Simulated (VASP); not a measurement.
A cell of PtAl$_{2}$ (fluorite) near equilibrium:

```
CELL_PARAMETERS angstrom
      0.00000     2.97140     2.97140
      2.97140     0.00000     2.97140
      2.97140     2.97140     0.00000
ATOMIC_POSITIONS crystal
  Al 0.25000 0.25000 0.25000
  Al 0.75000 0.75000 0.75000
  Pt 0.00000 0.00000 0.00000
```

Level of theory: PBE GGA, VASP's PBE PAW potentials (set 64) (plane waves; VASP 6.6.1).

```json
[
 {"run": "as it is", "ΔE (meV/atom)": "0.0", "σxx": "0.06", "σyy": "0.06", "σzz": "0.06", "largest shear component, with its sign (GPa)": "0.00", "largest force (eV/Å)": "0.000"},
 {"run": "after one change", "ΔE (meV/atom)": "5.4", "σxx": "0.45", "σyy": "0.16", "σzz": "0.16", "largest shear component, with its sign (GPa)": "1.88", "largest force (eV/Å)": "0.436"}
]
```
Stress is in GPa, positive when the cell is compressed.

### Question
What was changed between the two runs?
(A) isotropic strain of -2.0 %
(B) atom 2 (Al) moved by 0.075 Å along x
(C) atom 2 (Al) moved by -0.200 Å along z
(D) uniaxial strain of +1.0 % along y

### Answer
B, atom 2 (Al) moved by 0.075 Å along x

The compound is PtAl2 in the fluorite structure.
